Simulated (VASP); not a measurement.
Method: LDA (Ceperley-Alder, Perdew-Zunger), VASP's LDA PAW potentials (set 64) (plane waves; VASP).

VASP ran on this input.

**KPOINTS**
```
Regular mesh
0
G
9 9 6
```

**POSCAR**
```
MnSb
1
    1.9902409579    -3.4471985282     0.0000000000
    1.9902409579     3.4471985282     0.0000000000
    0.0000000000     0.0000000000     5.3865000205
Mn Sb
2 2
Direct
  0.0000000000   1.0000000000   0.5000000000
  0.0000000000   1.0000000000   1.0000000000
  0.3333330000   0.6666670000   0.2500000000
  0.6666670000   0.3333330000   0.7500000000
```

INCAR:
```
SYSTEM = MnSb
PREC = Accurate
ENCUT = 520
EDIFF = 1E-7
NELM = 100
ALGO = Normal
LREAL = .FALSE.
LASPH = .TRUE.
ISMEAR = 1
SIGMA = 0.1
LMAXMIX = 4
ISPIN = 2
MAGMOM = 2.1 2.1 -0.1 -0.1
LORBIT = 10
LWAVE = .FALSE.
LCHARG = .FALSE.
ISIF = 4
IBRION = 2
NSW = 30
EDIFFG = -0.01
```

POTCAR, in this order: Mn_pv Sb (LDA.64 set). Program: vasp_std.

What VASP printed:

OSZICAR:
```
       N       E                     dE             d eps       ncg     rms          rms(c)
DAV:   1     0.318531135285E+03    0.31853E+03   -0.19279E+04  5136   0.155E+03
DAV:   2    -0.135572509599E+02   -0.33209E+03   -0.32349E+03  4824   0.415E+02
DAV:   3    -0.310126647115E+02   -0.17455E+02   -0.16851E+02  6032   0.103E+02
DAV:   4    -0.313848108532E+02   -0.37215E+00   -0.37178E+00  4888   0.149E+01
DAV:   5    -0.313932749199E+02   -0.84641E-02   -0.84637E-02  5600   0.261E+00    0.158E+01
DAV:   6    -0.331535099979E+02   -0.17602E+01   -0.39114E+01  5128   0.620E+01    0.194E+01
DAV:   7    -0.293750259303E+02    0.37785E+01   -0.18195E+01  5064   0.445E+01    0.639E+00
DAV:   8    -0.294142985134E+02   -0.39273E-01   -0.87850E-01  4728   0.496E+00    0.259E+00
DAV:   9    -0.293907516331E+02    0.23547E-01   -0.17074E-01  5176   0.359E+00    0.901E-01
DAV:  10    -0.293915529960E+02   -0.80136E-03   -0.10774E-02  5088   0.737E-01    0.534E-01
DAV:  11    -0.293910463652E+02    0.50663E-03   -0.95421E-04  5328   0.230E-01    0.313E-01
DAV:  12    -0.293909638798E+02    0.82485E-04   -0.43947E-04  5104   0.180E-01    0.164E-01
DAV:  13    -0.293909762645E+02   -0.12385E-04   -0.98994E-05  5264   0.812E-02    0.861E-02
DAV:  14    -0.293909792049E+02   -0.29405E-05   -0.52011E-06  4872   0.166E-02    0.445E-02
DAV:  15    -0.293909798445E+02   -0.63958E-06   -0.10865E-06  5208   0.106E-02    0.179E-02
DAV:  16    -0.293909798075E+02    0.37041E-07   -0.44199E-07  4944   0.500E-03
   1 F= -.29390980E+02 E0= -.29391296E+02  d E =-.293910E+02  mag=     4.7765
       N       E                     dE             d eps       ncg     rms          rms(c)
DAV:   1    -0.293916920611E+02   -0.71222E-03   -0.16048E-02  4664   0.102E+00    0.185E-01
DAV:   2    -0.293912126659E+02    0.47940E-03   -0.89531E-04  5416   0.308E-01    0.948E-02
DAV:   3    -0.293911561074E+02    0.56559E-04   -0.60467E-04  5128   0.261E-01    0.821E-02
DAV:   4    -0.293910863167E+02    0.69791E-04   -0.23587E-04  5184   0.159E-01    0.176E-02
DAV:   5    -0.293910864947E+02   -0.17802E-06   -0.10018E-05  4712   0.232E-02    0.744E-03
DAV:   6    -0.293910857492E+02    0.74549E-06   -0.83244E-07  5416   0.832E-03    0.421E-03
DAV:   7    -0.293910855728E+02    0.17640E-06   -0.27690E-07  3936   0.486E-03    0.186E-03
DAV:   8    -0.293910855746E+02   -0.17799E-08   -0.25817E-08  2384   0.150E-03
   2 F= -.29391086E+02 E0= -.29391408E+02  d E =-.105767E-03  mag=     4.7777
       N       E                     dE             d eps       ncg     rms          rms(c)
DAV:   1    -0.293917303399E+02   -0.64477E-03   -0.16259E-02  4640   0.103E+00    0.186E-01
DAV:   2    -0.293912454090E+02    0.48493E-03   -0.89871E-04  5424   0.309E-01    0.950E-02
DAV:   3    -0.293911884199E+02    0.56989E-04   -0.60529E-04  5072   0.261E-01    0.825E-02
DAV:   4    -0.293911185414E+02    0.69879E-04   -0.23791E-04  5192   0.160E-01    0.178E-02
DAV:   5    -0.293911187326E+02   -0.19122E-06   -0.10081E-05  4696   0.233E-02    0.771E-03
DAV:   6    -0.293911180049E+02    0.72772E-06   -0.86330E-07  5384   0.849E-03    0.434E-03
DAV:   7    -0.293911178349E+02    0.16998E-06   -0.28686E-07  3936   0.492E-03    0.194E-03
DAV:   8    -0.293911178374E+02   -0.25275E-08   -0.27113E-08  2360   0.155E-03
   3 F= -.29391118E+02 E0= -.29391443E+02  d E =-.138030E-03  mag=     4.7791
```

**OUTCAR**
```
------------------------ aborting loop because EDIFF is reached ----------------------------------------
  FORCE on cell =-STRESS in cart. coord.  units (eV):
  Direction    XX          YY          ZZ          XY          YZ          ZX
  --------------------------------------------------------------------------------------
  Total       -2.4771079     -2.4771080     -2.4827150      0.0000000      0.0000000      0.0000000
  in kB      -53.6966119    -53.6966139    -53.8181579      0.0000000      0.0000000      0.0000000
  external PRESSURE =     -53.7371279 kB  Pullay stress =       0.0000000 kB
  volume of cell :       73.91
      direct lattice vectors                 reciprocal lattice vectors
     1.988078843 -3.443453626 -0.000000000     0.251499080 -0.145203059  0.000000000
     1.988078843  3.443453626  0.000000000     0.251499080  0.145203059  0.000000000
     0.000000000  0.000000000  5.398222473    -0.000000000 -0.000000000  0.185246163
 POSITION                                       TOTAL-FORCE (eV/Angst)
 -----------------------------------------------------------------------------------
      0.00000      0.00000      2.69911         0.000000      0.000000      0.000000
      0.00000      0.00000      0.00000         0.000000      0.000000      0.000000
      1.98808      1.14782      1.34956         0.000000      0.000000     -0.000000
      1.98808     -1.14782      4.04867        -0.000000     -0.000000      0.000000
 -----------------------------------------------------------------------------------
    total drift:                               -0.000000      0.000000      0.000000
  FREE ENERGIE OF THE ION-ELECTRON SYSTEM (eV)
  ---------------------------------------------------
  free  energy   TOTEN  =       -29.3911178374 eV

  energy  without entropy=      -29.3920931559  energy(sigma->0) =      -29.39144294

 total charge

# of ion       s       p       d       tot
------------------------------------------
    1        0.304   6.262   5.199  11.765
    2        0.304   6.262   5.199  11.765
    3        1.124   1.320   0.072   2.517
    4        1.124   1.320   0.072   2.517
--------------------------------------------------
tot          2.856  15.163  10.543  28.562

 magnetization (x)

# of ion       s       p       d       tot
------------------------------------------
    1        0.020   0.019   2.366   2.404
    2        0.020   0.019   2.366   2.404
    3       -0.008  -0.087   0.005  -0.089
    4       -0.008  -0.087   0.005  -0.089
--------------------------------------------------
tot          0.025  -0.137   4.742   4.630

 reached required accuracy - stopping structural energy minimisation
```
(Selected blocks of OUTCAR.)

File CONTCAR:
```
MnSb
   1.00000000000000
     1.9880788425848026   -3.4434536259923880   -0.0000000000000000
     1.9880788425848026    3.4434536259923880    0.0000000000000000
     0.0000000000000000    0.0000000000000000    5.3982224734962925
  Mn              Sb
     2     2
Direct
     0.0000000000000000    0.0000000000000000    0.5000000000000000
     0.0000000000000000    0.0000000000000000    0.0000000000000000
     0.3333330000000032    0.6666669999999968    0.2500000000000000
     0.6666669999999968    0.3333330000000032    0.7500000000000000
```

File OUTCAR:
```
 val. band max:        9.2528663490   @ k =   0.4444   0.1111   0.0000

 cond. band min:       9.2631512728   @ k =   0.3333   0.1111   0.0000


 Fermi energy:         9.2557240500

 spin component 1

 k-point     1 :       0.0000    0.0000    0.0000
  band No.  band energies     occupation
      1     -39.4566      1.00000
      2     -39.4566      1.00000
      3     -39.4385      1.00000
      4     -39.4385      1.00000
      5     -39.2883      1.00000
      6     -39.1107      1.00000
      7      -3.2207      1.00000
      8       0.6076      1.00000
      9       3.1628      1.00000
     10       5.2891      1.00000
     11       5.2891      1.00000
     12       6.2790      1.00000
     13       6.7617      1.00000
     14       6.7617      1.00000
     15       7.2428      1.00000
     16       7.2428      1.00000
     17       8.2467      1.00000
     18       8.2467      1.00000
     19       9.9588     -0.00000
     20       9.9872     -0.00000
     21       9.9872     -0.00000
     22      12.3846      0.00000
     23      12.3846      0.00000
     24      12.5185      0.00000

 k-point     2 :       0.1111   -0.0000    0.0000
  band No.  band energies     occupation
      1     -39.4572      1.00000
      2     -39.4568      1.00000
      3     -39.4389      1.00000
      4     -39.4386      1.00000
      5     -39.2882      1.00000
      6     -39.1106      1.00000
      7      -3.0712      1.00000
      8       0.5882      1.00000
      9       3.3359      1.00000
     10       5.2778      1.00000
     11       5.3349      1.00000
     12       6.2205      1.00000
     13       6.6340      1.00000
     14       6.6852      1.00000
     15       7.1154      1.00000
     16       7.2838      1.00000
     17       8.2226      1.00000
     18       8.2466      1.00000
     19       9.1394      1.03483
     20       9.6191     -0.00000
     21       9.8965     -0.00000
     22      11.4918      0.00000
...
```

Unless said otherwise, spin-orbit coupling is left out, though it shifts the bands of the heavy elements here.

The compound is MnSb in the NiAs type structure. This cell is one point of a volume scan, at 1.06 of the reference volume. Symmetry was kept, so distortions that lower it aren't found.
